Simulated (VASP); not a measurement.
# LuAl3 (Pm-3m) in VASP: a series of runs

LuAl3 is run at these levels: PBEsol; tasks: single point.

Everything below comes from runs of VASP 6.6.1. Logs are shortened: lines on timing, memory, paths and dates and some standing lists are left out, and cuts for length are marked.

### 1 The cell of the first run

Symmetry: Pm-3m, No. 221, cubic system. The conventional cell has a = 4.091 Å, b = 4.091 Å, c = 4.091 Å, α = 90.00°, β = 90.00°, γ = 90.00°. Within 3.8 Å of Lu (site symmetry m-3m) lie 12 Al at 2.89 Å. Within 3.8 Å of Al (site symmetry 4/mmm) lie 4 Lu at 2.89 Å and 8 Al at 2.89 Å.

### 2 Single point, PBEsol (17.12 Å³/atom)

Input file INCAR:

```
PREC = Accurate ; ENCUT = 600
EDIFF = 1E-6 ; ISMEAR = 0
SIGMA = 0.05 ; LREAL = F
LASPH = T ; NELM = 120
ALGO = Normal ; ISIF = 2
LWAVE = F ; LCHARG = F
GGA = PS ; NBANDS = 25
GGA_COMPAT = F
```

Input file KPOINTS:

```
Automatic mesh
0
Gamma
  8 8 8
```

Input file POSCAR:

```
LuAl3
1.0
    4.0908596335      0.0000000000      0.0000000000
    0.0000000000      4.0908596335      0.0000000000
    0.0000000000      0.0000000000      4.0908596335
Lu Al
1 3
Direct
    0.0000000000      0.0000000000      0.0000000000
    0.0000000000      0.5000000000      0.5000000000
    0.5000000000      0.5000000000      0.0000000000
    0.5000000000      0.0000000000      0.5000000000
```

Potentials or basis: VASP PAW PBE potentials, release 64 (Lu, Al).

Run with:

```bash
> cat potpaw_PBE.64/Lu/POTCAR potpaw_PBE.64/Al/POTCAR > POTCAR
> mpirun -np 1 vasp_std > vasp.out
```

OUTCAR:

```text
PREC = Accurate
   ENCUT = 600
   EDIFF = 1E-6
   ISMEAR = 0
   LREAL = F
   LASPH = T
   NELM = 120
   ISIF = 2
   GGA = PS

 ion  position               nearest neighbor table
   1  0.000  0.000  0.000-   2 2.89   3 2.89   4 2.89   2 2.89   4 2.89   2 2.89   3 2.89   2 2.89
                             3 2.89   4 2.89   4 2.89   3 2.89
   2  0.000  0.500  0.500-   1 2.89   3 2.89   4 2.89   1 2.89   3 2.89   1 2.89   4 2.89   1 2.89
                             3 2.89   4 2.89   3 2.89   4 2.89
   3  0.500  0.500  0.000-   1 2.89   2 2.89   4 2.89   2 2.89   4 2.89   1 2.89   4 2.89   4 2.89
                             1 2.89   2 2.89   2 2.89   1 2.89
   4  0.500  0.000  0.500-   1 2.89   2 2.89   3 2.89   1 2.89   3 2.89   2 2.89   3 2.89   3 2.89
                             1 2.89   2 2.89   1 2.89   2 2.89

  LATTYP: Found a simple cubic cell.
 ALAT       =     4.0908596335

  Lattice vectors:

 A1 = (   4.0908596335,   0.0000000000,   0.0000000000)
 A2 = (   0.0000000000,   4.0908596335,   0.0000000000)
 A3 = (   0.0000000000,   0.0000000000,   4.0908596335)

Analysis of symmetry for initial positions (statically):
=====================================================================
 Subroutine PRICEL returns:
 Original cell was already a primitive cell.

 Routine SETGRP: Setting up the symmetry group for a
 simple cubic supercell.

 Subroutine GETGRP returns: Found 48 space group operations
 (whereof 48 operations were pure point group operations)
 out of a pool of 48 trial point group operations.

The static configuration has the point symmetry O_h .

Analysis of symmetry for dynamics (positions and initial velocities):
=====================================================================
 Subroutine PRICEL returns:
 Original cell was already a primitive cell.

 Routine SETGRP: Setting up the symmetry group for a
 simple cubic supercell.

 Subroutine GETGRP returns: Found 48 space group operations
 (whereof 48 operations were pure point group operations)
 out of a pool of 48 trial point group operations.

The dynamic configuration has the point symmetry O_h .

 Subroutine INISYM returns: Found 48 space group operations
 (whereof 48 operations are pure point group operations),
 and found     1 'primitive' translations

----------------------------------------------------------------------------------------

                                     Primitive cell

  volume of cell :      68.4611

  direct lattice vectors                    reciprocal lattice vectors
     4.090859634  0.000000000  0.000000000     0.244447400  0.000000000  0.000000000
     0.000000000  4.090859634  0.000000000     0.000000000  0.244447400  0.000000000
     0.000000000  0.000000000  4.090859634     0.000000000  0.000000000  0.244447400

  length of vectors
     4.090859634  4.090859634  4.090859634     0.244447400  0.244447400  0.244447400

  position of ions in fractional coordinates (direct lattice)
     0.000000000  0.000000000  0.000000000
     0.000000000  0.500000000  0.500000000
     0.500000000  0.500000000  0.000000000
     0.500000000  0.000000000  0.500000000

  ion indices of the primitive-cell ions
   primitive index   ion index
                 1           1
                 2           2
                 3           3
                 4           4

----------------------------------------------------------------------------------------

 KPOINTS: Automatic mesh

Automatic generation of k-mesh.
 Grid dimensions read from file:
 generate k-points for:    8    8    8

 Generating k-lattice:

  Cartesian coordinates                     Fractional coordinates (reciprocal lattice)
     0.030555925  0.000000000  0.000000000     0.125000000  0.000000000  0.000000000
     0.000000000  0.030555925  0.000000000     0.000000000  0.125000000  0.000000000
     0.000000000  0.000000000  0.030555925     0.000000000  0.000000000  0.125000000

  Length of vectors
     0.030555925  0.030555925  0.030555925

  Shift w.r.t. Gamma in fractional coordinates (k-lattice)
     0.000000000  0.000000000  0.000000000

 Subroutine IBZKPT returns following result:
 ===========================================

 Found     35 irreducible k-points:

 Following reciprocal coordinates:
            Coordinates               Weight
  0.000000  0.000000  0.000000      1.000000
  0.125000  0.000000  0.000000      6.000000
  0.250000  0.000000  0.000000      6.000000
  0.375000  0.000000  0.000000      6.000000
  0.500000  0.000000  0.000000      3.000000
  0.125000  0.125000  0.000000     12.000000
[... 16 lines left out ...]
  0.375000  0.375000  0.125000     24.000000
  0.500000  0.375000  0.125000     24.000000
 [... further k-points ...]
   k-points           NKPTS =     35   k-points in BZ     NKDIM =     35   number of bands    NBANDS=     25
   number of dos      NEDOS =    301   number of ions     NIONS =      4
   total plane-waves  NPLWV =  46656
   dimension x,y,z NGX =    36 NGY =   36 NGZ =   36
   dimension x,y,z NGXF=    72 NGYF=   72 NGZF=   72
   ions per type =               1   3
   NGX,Y,Z   is equivalent  to a cutoff of  14.63, 14.63, 14.63 a.u.
   NGXF,Y,Z  is equivalent  to a cutoff of  29.26, 29.26, 29.26 a.u.
 SYSTEM =  unknown system
   PREC   = accura    normal or accurate (medium, high low for compatibility)
   ISTART =      0    job   : 0-new  1-cont  2-samecut
   ICHARG =      2    charge: 1-file 2-atom 10-const
   ISPIN  =      1    spin polarized calculation?
   LNONCOLLINEAR =      F non collinear calculations
   LSORBIT =      F    spin-orbit coupling
   LASPH  =      T    aspherical Exc in radial PAW
   ENCUT  =  600.0 eV  44.10 Ry    6.64 a.u.   8.17  8.17  8.17*2*pi/ulx,y,z
   NELM   =    120;   NELMIN=  2; NELMDL= -5     # of ELM steps
   EDIFF  = 0.1E-05   stopping-criterion for ELM
   LREAL  =      F    real-space projection
   EDIFFG = 0.1E-04   stopping-criterion for IOM
   NSW    =      0    number of steps for IOM
   IBRION =     -1    ionic relax: 0-MD 1-quasi-New 2-CG
   NFREE  =      0    steps in history (QN), initial steepest desc. (CG)
   ISIF   =      2    stress and relaxation
   ISYM   =      2    0-nonsym 1-usesym 2-fastsym
   POTIM  = 0.5000    time-step for ionic-motion
   TEBEG  =    0.0;   TEEND  =   0.0 temperature during run
   PSTRESS=    0.0 pullay stress
   NELECT =      34.0000    total number of electrons
   NUPDOWN=      -1.0000    fix difference up-down
   EMIN   =  10.00;   EMAX   =-10.00  energy-range for DOS
   EFERMI =   0.00;   METHOD = LEGACY
   ISMEAR =     0;   SIGMA  =   0.05  broadening in eV -4-tet -1-fermi 0-gaus
   EFERMI_NEDOS =   21; number of points for ismear=-14 and -15
   IALGO  =     38    algorithm
   IMIX   =      4    mixing-type and parameters
     AMIX     =   0.40;   BMIX     =  1.00
     AMIX_MAG =   1.60;   BMIX_MAG =  1.00
  volume/ion in A,a.u.               =      17.12       115.50
  Fermi-wavevector in a.u.,A,eV,Ry     =   1.296442  2.449921 22.868167  1.680763
  Thomas-Fermi vector in A             =   2.427898
   LORBIT       =      0    0 simple, 1 ext, 2 COOP (PROOUT), +10 PAW based schemes
   GGA     = PS    functional components
   LHFCALC =     F    Hartree Fock is set to
   AEXX    =    0.0000 exact exchange contribution
   IVDW    =     0    specifies the selected vdW correction
   LEPSILON=     F    determine dielectric tensor
   LRPA    =     F    only Hartree local field effects (RPA)
 non-spin polarized calculation
 Gauss-broadening in eV      SIGMA  =   0.05
  energy-cutoff  :      600.00
  volume of cell :       68.46
 maximum number of plane-waves:      2320
 NGX is ok and might be reduce to    36
   NGX = 17   NGY = 17   NGZ = 17

 number of electron      34.0000001 magnetization

 Free energy of the ion-electron system (eV)
  ---------------------------------------------------
  ext. energy  EPLUGINS =         0.00000000
  ---------------------------------------------------
  free energy    TOTEN  =       -18.90904204 eV

  energy without entropy =      -18.90507588  energy(sigma->0) =      -18.90705896

 E-fermi :   6.7681     XC(G=0): -11.0483

 val. band max:        6.7599595377   @ k =   0.2500   0.1250   0.1250
 cond. band min:       6.7843105956   @ k =   0.5000   0.2500   0.2500
 fundamental gap:      0.0243510579
 Fermi energy:         6.7680968923

 k-point     1 :       0.0000    0.0000    0.0000
  band No.  band energies     occupation
      1     -48.7461      2.00000
      2     -19.5025      2.00000
      3     -19.5025      2.00000
      4     -19.5025      2.00000
      5      -3.4551      2.00000
      6       2.2027      2.00000
[... 17 lines left out ...]
     24      11.8823      0.00000
     25      13.2222      0.00000

 k-point     2 :       0.1250    0.0000    0.0000
  band No.  band energies     occupation
      1     -48.7460      2.00000
      2     -19.5133      2.00000
      3     -19.5017      2.00000
      4     -19.5017      2.00000
      5      -3.2942      2.00000
      6       2.1867      2.00000
[... 17 lines left out ...]
     24      12.4193      0.00000
     25      13.4170      0.00000

 k-point     3 :       0.2500    0.0000    0.0000
  band No.  band energies     occupation
      1     -48.7456      2.00000
      2     -19.5391      2.00000
      3     -19.4996      2.00000
      4     -19.4996      2.00000
      5      -2.8217      2.00000
      6       1.5580      2.00000
[... 17 lines left out ...]
     24      13.0896      0.00000
     25      13.2030      0.00000

 k-point     4 :       0.3750    0.0000    0.0000
  band No.  band energies     occupation
      1     -48.7452      2.00000
      2     -19.5647      2.00000
      3     -19.4976      2.00000
      4     -19.4976      2.00000
      5      -2.0670      2.00000
      6       0.2057      2.00000
[... 17 lines left out ...]
     24      12.4033      0.00000
     25      12.4033      0.00000

 k-point     5 :       0.5000    0.0000    0.0000
  band No.  band energies     occupation
      1     -48.7451      2.00000
      2     -19.5752      2.00000
      3     -19.4967      2.00000
      4     -19.4967      2.00000
      5      -1.2238      2.00000
      6      -0.8484      2.00000
[... 17 lines left out ...]
     24      12.1173      0.00000
     25      12.2626      0.00000

 k-point     6 :       0.1250    0.1250    0.0000
  band No.  band energies     occupation
      1     -48.7458      2.00000
      2     -19.5130      2.00000
      3     -19.5117      2.00000
      4     -19.5009      2.00000
      5      -3.1354      2.00000
      6       2.1846      2.00000
[... 17 lines left out ...]
     24      12.8312      0.00000
     25      13.5006      0.00000
[... 393 lines left out ...]
 k-point    21 :       0.3750    0.2500    0.1250
  band No.  band energies     occupation
      1     -48.7446      2.00000
      2     -19.5584      2.00000
      3     -19.5309      2.00000
      4     -19.5045      2.00000
      5      -1.3951      2.00000
      6       0.8333      2.00000
[... 17 lines left out ...]
     24      12.9143      0.00000
     25      12.9228      0.00000

 k-point    22 :       0.5000    0.2500    0.1250
  band No.  band energies     occupation
      1     -48.7444      2.00000
      2     -19.5685      2.00000
      3     -19.5298      2.00000
      4     -19.5036      2.00000
      5      -0.7459      2.00000
      6      -0.0157      2.00000
[... 17 lines left out ...]
     24      12.3309      0.00000
     25      13.5337      0.00000

 k-point    23 :       0.3750    0.3750    0.1250
  band No.  band energies     occupation
      1     -48.7442      2.00000
      2     -19.5555      2.00000
      3     -19.5543      2.00000
      4     -19.5023      2.00000
      5      -0.7992      2.00000
      6       1.2475      2.00000
[... 17 lines left out ...]
     24      11.7995      0.00000
     25      14.0425      0.00000

 k-point    24 :       0.5000    0.3750    0.1250
  band No.  band energies     occupation
      1     -48.7441      2.00000
      2     -19.5648      2.00000
      3     -19.5535      2.00000
      4     -19.5014      2.00000
      5      -0.3233      2.00000
      6       0.7291      2.00000
[... 17 lines left out ...]
     24      12.0022      0.00000
     25      13.5468      0.00000

 [... further k-points ...]

------------------------ aborting loop because EDIFF is reached ----------------------------------------

  FORCE on cell =-STRESS in cart. coord.  units (eV):
  Direction    XX          YY          ZZ          XY          YZ          ZX
  --------------------------------------------------------------------------------------
  -------------------------------------------------------------------------------------
  Total        1.7829598      1.7829598      1.7829598      0.0000000      0.0000000      0.0000000
  in kB       41.7261580     41.7261580     41.7261580      0.0000000      0.0000000      0.0000000
  external PRESSURE =      41.7261580 kB  Pullay stress =       0.0000000 kB

 VOLUME and BASIS-vectors are now :
 -----------------------------------------------------------------------------
  energy-cutoff  :      600.00
  volume of cell :       68.46
      direct lattice vectors                 reciprocal lattice vectors
     4.090859634  0.000000000  0.000000000     0.244447400  0.000000000  0.000000000
     0.000000000  4.090859634  0.000000000     0.000000000  0.244447400  0.000000000
     0.000000000  0.000000000  4.090859634     0.000000000  0.000000000  0.244447400

 POSITION                                       TOTAL-FORCE (eV/Angst)
 -----------------------------------------------------------------------------------
      0.00000      0.00000      0.00000         0.000000      0.000000      0.000000
      0.00000      2.04543      2.04543         0.000000      0.000000      0.000000
      2.04543      2.04543      0.00000         0.000000      0.000000      0.000000
      2.04543      0.00000      2.04543         0.000000      0.000000      0.000000
 -----------------------------------------------------------------------------------
    total drift:                               -0.000000     -0.000000     -0.000000

  FREE ENERGIE OF THE ION-ELECTRON SYSTEM (eV)
  ---------------------------------------------------
  free  energy   TOTEN  =       -18.9090420416 eV

  energy  without entropy=      -18.9050758787  energy(sigma->0) =      -18.90705896
```

Run time: 42 s. Hardware: 1 thread of AMD EPYC 9R45 (Zen 5), shared host; peak memory 0.22 GiB.

Results:

| Property | Result |
| --- | --- |
| Free energy | -18.9090 eV |
| Pressure | 4.2 GPa |
| Band gap on the k mesh | zero (bands 17 and 18 overlap by 3.36 eV) |

Levels at points of the mesh, in eV from the Fermi level:
```csv
k point,band 14,band 15,band 16,band 17,band 18,band 19,band 20,band 21
"(0.00, 0.00, 0.00)",-2.99,-1.58,-1.58,-1.58,1.04,1.83,1.83,1.83
"(0.50, 0.00, 0.00)",-1.94,-1.94,-1.81,0.80,1.32,1.32,1.55,2.45
"(0.50, 0.50, 0.00)",-4.51,-4.51,-0.68,-0.68,1.16,1.57,2.72,3.47
"(0.50, 0.50, 0.50)",-4.54,-4.13,-2.56,-2.56,-2.56,0.48,4.27,4.27
```

Caveat: the cell stands under pressure; the PAW data sets were made with another functional, which shifts forces and pressure a little; spin-orbit coupling is left out, which moves the levels of the heavy elements.

(Continued in part 2 of 2.)
